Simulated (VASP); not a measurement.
All values below come from PBEsol GGA, VASP's PBE PAW potentials (set 64) (plane waves; VASP).

A VASP calculation is set up with these files.

POSCAR:
```
Eu
1.0
 -2.1534641909   2.1480939560   2.1534641909
  2.1427237211  -2.1480939560   2.1427237211
  2.1534641909   2.1480939560  -2.1534641909
Eu
1
direct
  0.0000000000   0.0000000000   0.0000000000
```

### INCAR
```
# general
SYSTEM  = Eu
PREC    = Accurate
ENCUT   = 480
LREAL   = F
LASPH   = T

# electronic loop
EDIFF   = 1E-7
NELM    = 100
ALGO    = Normal
LMAXMIX = 6

# smearing
ISMEAR  = 1
SIGMA   = 0.1

# functional
GGA     = PS

# ions
ISIF    = 2

# output
LWAVE   = F
LCHARG  = F
```

File KPOINTS:
```
Automatic
0
Gamma
 12 12 12
0 0 0
```

POTCAR, in this order: Eu_2 (PBE.64 set). Program: vasp_std.

Output of the run:

OSZICAR:
```
       N       E                     dE             d eps       ncg     rms          rms(c)
DAV:   1     0.926274916531E+01    0.92627E+01   -0.37781E+03  4608   0.790E+02
DAV:   2    -0.200705676390E+01   -0.11270E+02   -0.11066E+02  6712   0.107E+02
DAV:   3    -0.213785532559E+01   -0.13080E+00   -0.12559E+00  5672   0.868E+00
DAV:   4    -0.213976158537E+01   -0.19063E-02   -0.19059E-02  7632   0.138E+00
DAV:   5    -0.213976529754E+01   -0.37122E-05   -0.37120E-05  5736   0.426E-02    0.745E+00
DAV:   6    -0.215477357725E+01   -0.15008E-01   -0.11919E-03  7160   0.450E-01    0.445E+00
DAV:   7    -0.216371381639E+01   -0.89402E-02   -0.26240E-03  6464   0.636E-01    0.562E-02
DAV:   8    -0.216368911290E+01    0.24703E-04   -0.96209E-05  7408   0.894E-02    0.173E-02
DAV:   9    -0.216368910415E+01    0.87486E-08   -0.81568E-06  7504   0.273E-02    0.561E-03
DAV:  10    -0.216368864564E+01    0.45851E-06   -0.95242E-07  7112   0.752E-03    0.165E-03
DAV:  11    -0.216368870244E+01   -0.56797E-07   -0.32031E-08  2976   0.163E-03
   1 F= -.21636887E+01 E0= -.21637269E+01  d E =0.114480E-03
```

File OUTCAR:
```
------------------------ aborting loop because EDIFF is reached ----------------------------------------
  FORCE on cell =-STRESS in cart. coord.  units (eV):
  Direction    XX          YY          ZZ          XY          YZ          ZX
  --------------------------------------------------------------------------------------
  Total        0.0370858      0.0373699      0.0370858      0.0000000      0.0000000      0.0238965
  in kB        1.4986533      1.5101344      1.4986533      0.0000000      0.0000000      0.9656681
  external PRESSURE =       1.5024803 kB  Pullay stress =       0.0000000 kB
  volume of cell :       39.65
      direct lattice vectors                 reciprocal lattice vectors
    -2.153464191  2.148093956  2.153464191     0.000581915  0.232764493  0.232765948
     2.142723721 -2.148093956  2.142723721     0.233347862  0.000000000  0.233347862
     2.153464191  2.148093956 -2.153464191     0.232765948  0.232764493  0.000581915
 POSITION                                       TOTAL-FORCE (eV/Angst)
 -----------------------------------------------------------------------------------
      0.00000      0.00000      0.00000         0.000000      0.000000     -0.000000
 -----------------------------------------------------------------------------------
    total drift:                                0.000000      0.000000      0.000000
  FREE ENERGIE OF THE ION-ELECTRON SYSTEM (eV)
  ---------------------------------------------------
  free  energy   TOTEN  =        -2.1636887024 eV

  energy  without entropy=       -2.1638031823  energy(sigma->0) =       -2.16372686
```
(Selected blocks of OUTCAR.)

**OUTCAR**
```
 val. band max:        1.9983467671   @ k =   0.4167   0.5000   0.3333

 cond. band min:       1.9999491008   @ k =   0.5000  -0.4167   0.2500


 Fermi energy:         1.9995337481

 k-point     1 :       0.0000    0.0000    0.0000
  band No.  band energies     occupation
      1     -16.3356      2.00000
      2     -16.3335      2.00000
      3     -16.3315      2.00000
      4      -1.9635      2.00000
      5       4.6140      0.00000
      6       4.6381      0.00000
      7       4.6633      0.00000
      8       6.5476      0.00000

 k-point     2 :       0.0833   -0.0000    0.0000
  band No.  band energies     occupation
      1     -16.3796      2.00000
      2     -16.3476      2.00000
      3     -16.3337      2.00000
      4      -1.7846      2.00000
      5       4.4854      0.00000
      6       4.5557      0.00000
      7       4.8199      0.00000
      8       6.3071      0.00000

 k-point     3 :       0.1667    0.0000    0.0000
  band No.  band energies     occupation
      1     -16.5024      2.00000
      2     -16.3851      2.00000
      3     -16.3347      2.00000
      4      -1.2817      2.00000
      5       4.1263      0.00000
      6       4.1873      0.00000
      7       5.3513      0.00000
      8       6.0892      0.00000

 k-point     4 :       0.2500    0.0000    0.0000
  band No.  band energies     occupation
      1     -16.6638      2.00000
      2     -16.4358      2.00000
      3     -16.3359      2.00000
      4      -0.5624      2.00000
      5       3.6464     -0.00000
      6       3.7130     -0.00000
      7       6.2068      0.00000
      8       6.2200      0.00000

 k-point     5 :       0.3333    0.0000    0.0000
  band No.  band energies     occupation
      1     -16.8186      2.00000
      2     -16.4858      2.00000
      3     -16.3372      2.00000
      4       0.1651      2.00000
      5       3.3125     -0.00000
      6       3.3609     -0.00000
      7       6.4583      0.00000
...
```

The 4f electrons are frozen in the core of the lanthanide potential, so the 4f levels and their magnetism are missing. The run is not spin-polarised, while real Eu has large 4f moments. Eu is a metal, so the band edges printed above do not mark a gap.

The crystal is elemental Eu in the bcc structure, with a small shear strain put on the cell on purpose. The cell is clearly smaller than that of real Eu.
